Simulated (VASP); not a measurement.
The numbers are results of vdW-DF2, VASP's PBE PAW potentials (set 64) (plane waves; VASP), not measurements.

The input files of a VASP run:

### INCAR
```
SYSTEM  =  Ga
PREC  =  Accurate; ENCUT  =  520; LREAL  =  .FALSE.
LASPH  =  .TRUE.; ICHARG  =  11
EDIFF  =  1E-7; NELM  =  100; ALGO  =  Normal
LMAXMIX  =  4
ISMEAR  =  0; SIGMA  =  0.05
GGA  =  ML; LUSE_VDW  =  .TRUE.; AGGAC  =  0.0
ZAB_VDW  =  -1.8867
LWAVE  =  .FALSE.; LCHARG  =  .FALSE.; LORBIT  =  11
```

File POSCAR:
```
Ga
4.7679540
  0.5168353785  -0.8560848979   0.0000000000
  0.5168353785   0.8560848979   0.0000000000
  0.0000000000   0.0000000000   1.0109542494
Ga
4
Cart
  0.5168353785   0.5884774195   0.9259997655
  0.5168353785   0.2676074784   0.4205226408
  0.5168353785  -0.2676074784   0.5904316086
  0.5168353785  -0.5884774195   0.0849544839
```

**KPOINTS**
```
k-points along high-symmetry lines
8
Line-mode
Reciprocal
  0.000000   0.000000   0.000000 ! GAMMA
 -0.500000   0.500000   0.000000 ! Y

 -0.500000   0.500000   0.000000 ! Y
 -0.337048   0.662952   0.000000 ! C_0

  0.337048   0.337048   0.000000 ! SIGMA_0
  0.000000   0.000000   0.000000 ! GAMMA

  0.000000   0.000000   0.000000 ! GAMMA
  0.000000   0.000000   0.500000 ! Z

  0.000000   0.000000   0.500000 ! Z
  0.337048   0.337048   0.500000 ! A_0

 -0.337048   0.662952   0.500000 ! E_0
 -0.500000   0.500000   0.500000 ! T

 -0.500000   0.500000   0.500000 ! T
 -0.500000   0.500000   0.000000 ! Y

  0.000000   0.000000   0.000000 ! GAMMA
 -0.000000   0.500000   0.000000 ! S

 -0.000000   0.500000   0.000000 ! S
 -0.000000   0.500000   0.500000 ! R

 -0.000000   0.500000   0.500000 ! R
  0.000000   0.000000   0.500000 ! Z

  0.000000   0.000000   0.500000 ! Z
 -0.500000   0.500000   0.500000 ! T
```

POTCAR, in this order: Ga_d (PBE.64 set). Program: vasp_std. Read from the step before: CHGCAR.

The resulting files:

**OSZICAR**
```
       N       E                     dE             d eps       ncg     rms          rms(c)
DAV:   1     0.377631319025E+03    0.37763E+03   -0.26688E+04  5477   0.297E+03
DAV:   2     0.482009552872E+02   -0.32943E+03   -0.32431E+03  5639   0.569E+02
DAV:   3     0.563930754403E+01   -0.42562E+02   -0.41912E+02  6303   0.154E+02
DAV:   4     0.428681702489E+01   -0.13525E+01   -0.13310E+01  6171   0.306E+01
DAV:   5     0.425644843035E+01   -0.30369E-01   -0.30358E-01  6610   0.459E+00
DAV:   6     0.425480179928E+01   -0.16466E-02   -0.16466E-02  7961   0.956E-01
DAV:   7     0.425478770548E+01   -0.14094E-04   -0.14094E-04  7057   0.929E-02
DAV:   8     0.425478720214E+01   -0.50334E-06   -0.50380E-06  7949   0.169E-02
DAV:   9     0.425478719730E+01   -0.48367E-08   -0.46884E-08  4365   0.183E-03
   1 F= 0.42547872E+01 E0= 0.42560900E+01  d E =-.260562E-02
```

OUTCAR:
```
 val. band max:        3.2774918794   @ k =  -0.2143   0.2143   0.5000

 cond. band min:       3.3012913975   @ k =   0.1926   0.1926   0.0000



 k-point     1 :       0.0000    0.0000    0.0000
  band No.  band energies     occupation
      1     -11.5899      2.00000
      2     -11.5873      2.00000
      3     -11.5828      2.00000
      4     -11.5720      2.00000
      5     -11.5461      2.00000
      6     -11.5317      2.00000
      7     -11.4801      2.00000
      8     -11.4755      2.00000
      9     -11.4591      2.00000
     10     -11.4550      2.00000
     11     -11.4356      2.00000
     12     -11.4269      2.00000
     13     -11.4257      2.00000
     14     -11.4072      2.00000
     15     -11.4062      2.00000
     16     -11.3671      2.00000
     17     -11.3395      2.00000
     18     -11.3252      2.00000
     19     -11.3207      2.00000
     20     -11.2501      2.00000
     21      -6.2869      2.00000
     22      -1.0312      2.00000
     23      -0.0019      2.00000
     24       0.5919      2.00000
     25       2.1732      2.00000
     26       3.0372      2.00000
     27       3.9796      0.00000
     28       4.3759      0.00000
     29       4.5924      0.00000
     30       7.1585      0.00000
     31       8.1018      0.00000

 k-point     2 :      -0.0714    0.0714    0.0000
  band No.  band energies     occupation
      1     -11.5888      2.00000
      2     -11.5883      2.00000
      3     -11.5806      2.00000
      4     -11.5745      2.00000
      5     -11.5456      2.00000
      6     -11.5328      2.00000
      7     -11.4844      2.00000
      8     -11.4769      2.00000
      9     -11.4645      2.00000
     10     -11.4629      2.00000
     11     -11.4336      2.00000
     12     -11.4212      2.00000
     13     -11.4157      2.00000
     14     -11.4131      2.00000
     15     -11.3928      2.00000
     16     -11.3677      2.00000
     17     -11.3398      2.00000
     18     -11.3252      2.00000
...
```

The density is held fixed in this step, so its total energy and stress have no physical meaning.

The crystal is Ga in the alpha structure, a metal: the "val. band max" and "cond. band min" lines give only the levels nearest the Fermi level on this k-path, not the edges of a gap. It was relaxed first, which changed the volume by +24 %.
